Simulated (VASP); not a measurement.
Calculation: PBE GGA, VASP's PBE PAW potentials (set 64) (plane waves; VASP).

VASP ran on this input.

### POSCAR
```
Zn16
5.3549080
  0.9999999990   0.0000000000   0.0000000000
  0.4999999055   0.8660254002   0.0000000000
  0.0000000000   0.0000000000   3.9324973095
Zn
16
direct
  0.8333330000   0.3333330000   0.3261638559
  0.3333330000   0.3333330000   0.3261638559
  0.8333330000   0.8333330000   0.3261638559
  0.3333330000   0.8333330000   0.3261638559
  0.0000000000   0.0000000000   0.4426304547
  0.5000000000   0.0000000000   0.4426304547
  0.0000000000   0.5000000000   0.4426304547
  0.5000000000   0.5000000000   0.4426304547
  0.8333330000   0.3333330000   0.5573695453
  0.3333330000   0.3333330000   0.5573695453
  0.8333330000   0.8333330000   0.5573695453
  0.3333330000   0.8333330000   0.5573695453
  0.0000000000   0.0000000000   0.6738361441
  0.5000000000   0.0000000000   0.6738361441
  0.0000000000   0.5000000000   0.6738361441
  0.5000000000   0.5000000000   0.6738361441
```

**KPOINTS**
```
Automatic mesh
0
Gamma
6 6 1
0 0 0
```

### INCAR
```
ALGO  =  Normal
DIPOL  =  0.5 0.5 0.5
EDIFF  =  1E-6
ENCUT  =  400
GGA  =  PE
IDIPOL  =  3
ISMEAR  =  1
LASPH  =  .TRUE.
LCHARG  =  .FALSE.
LDIPOL  =  .TRUE.
LMAXMIX  =  4
LORBIT  =  11
LREAL  =  .FALSE.
LVHAR  =  .TRUE.
LWAVE  =  .FALSE.
NELM  =  100
NELMIN  =  4
PREC  =  Normal
SIGMA  =  0.1
SYSTEM  =  Zn16
```

POTCAR, in this order: Zn (PBE.64 set). Program: vasp_std. Read from the step before: WAVECAR.

Output of the run:

**OSZICAR**
```
       N       E                     dE             d eps       ncg     rms          rms(c)
DAV:   1    -0.167043518310E+02   -0.16704E+02   -0.13807E-05  1680   0.126E-01    0.893E-03
DAV:   2    -0.167043488611E+02    0.29699E-05   -0.92217E-06  1758   0.121E-01    0.206E-03
DAV:   3    -0.167043490122E+02   -0.15107E-06   -0.12842E-06  1008   0.235E-02    0.932E-04
DAV:   4    -0.167043491955E+02   -0.18336E-06   -0.14106E-06   933   0.687E-03
   1 F= -.16704349E+02 E0= -.16701339E+02  d E =-.902922E-02
```

File OUTCAR:
```
------------------------ aborting loop because EDIFF is reached ----------------------------------------
  FORCE on cell =-STRESS in cart. coord.  units (eV):
  Direction    XX          YY          ZZ          XY          YZ          ZX
  --------------------------------------------------------------------------------------
  Total       -6.8427217     -6.8427217      0.0284305      0.0000007     -0.0000000     -0.0000000
  in kB      -20.9644927    -20.9644925      0.0871044      0.0000023     -0.0000000     -0.0000000
  external PRESSURE =     -13.9472936 kB  Pullay stress =       0.0000000 kB
  volume of cell :      522.94
      direct lattice vectors                 reciprocal lattice vectors
     5.354907995  0.000000000  0.000000000     0.186744572 -0.107817009  0.000000000
     2.677453494  4.637486344  0.000000000     0.000000000  0.215634058  0.000000000
     0.000000000  0.000000000 21.058161302     0.000000000  0.000000000  0.047487527
 POSITION                                       TOTAL-FORCE (eV/Angst)
 -----------------------------------------------------------------------------------
      5.35491      1.54583      6.86841         0.000000     -0.000000     -0.025509
      2.67745      1.54583      6.86841         0.000000      0.000000     -0.025509
      6.69363      3.86457      6.86841         0.000000     -0.000000     -0.025509
      4.01618      3.86457      6.86841         0.000000     -0.000000     -0.025509
      0.00000      0.00000      9.32098        -0.000000     -0.000000     -0.014110
      2.67745      0.00000      9.32098         0.000000     -0.000000     -0.014110
      1.33873      2.31874      9.32098        -0.000000     -0.000000     -0.014110
      4.01618      2.31874      9.32098         0.000000      0.000000     -0.014110
      5.35491      1.54583     11.73718         0.000000      0.000000      0.014110
      2.67745      1.54583     11.73718        -0.000000     -0.000000      0.014110
      6.69363      3.86457     11.73718         0.000000      0.000000      0.014110
      4.01618      3.86457     11.73718        -0.000000      0.000000      0.014110
      0.00000      0.00000     14.18975        -0.000000      0.000000      0.025509
      2.67745      0.00000     14.18975        -0.000000      0.000000      0.025509
      1.33873      2.31874     14.18975        -0.000000      0.000000      0.025509
      4.01618      2.31874     14.18975        -0.000000     -0.000000      0.025509
 -----------------------------------------------------------------------------------
    total drift:                                0.002556      0.001476     -0.011845
  FREE ENERGIE OF THE ION-ELECTRON SYSTEM (eV)
  ---------------------------------------------------
  free  energy   TOTEN  =       -16.7043491955 eV

  energy  without entropy=      -16.6953199766  energy(sigma->0) =      -16.70133946

 total charge

# of ion       s       p       d       tot
------------------------------------------
    1        0.601   0.397   9.715  10.714
    2        0.601   0.397   9.715  10.714
    3        0.601   0.397   9.715  10.714
    4        0.601   0.397   9.715  10.714
    5        0.594   0.450   9.718  10.762
    6        0.594   0.450   9.718  10.762
    7        0.594   0.450   9.718  10.762
    8        0.594   0.450   9.718  10.762
    9        0.594   0.450   9.718  10.762
   10        0.594   0.450   9.718  10.762
   11        0.594   0.450   9.718  10.762
   12        0.594   0.450   9.718  10.762
   13        0.601   0.397   9.715  10.714
   14        0.601   0.397   9.715  10.714
   15        0.601   0.397   9.715  10.714
   16        0.601   0.397   9.715  10.714
--------------------------------------------------
tot          9.563   6.773 155.468 171.804
```
(Selected blocks of OUTCAR.)

The cell is a thin slab with vacuum, built from Zn (hcp): (001) face.
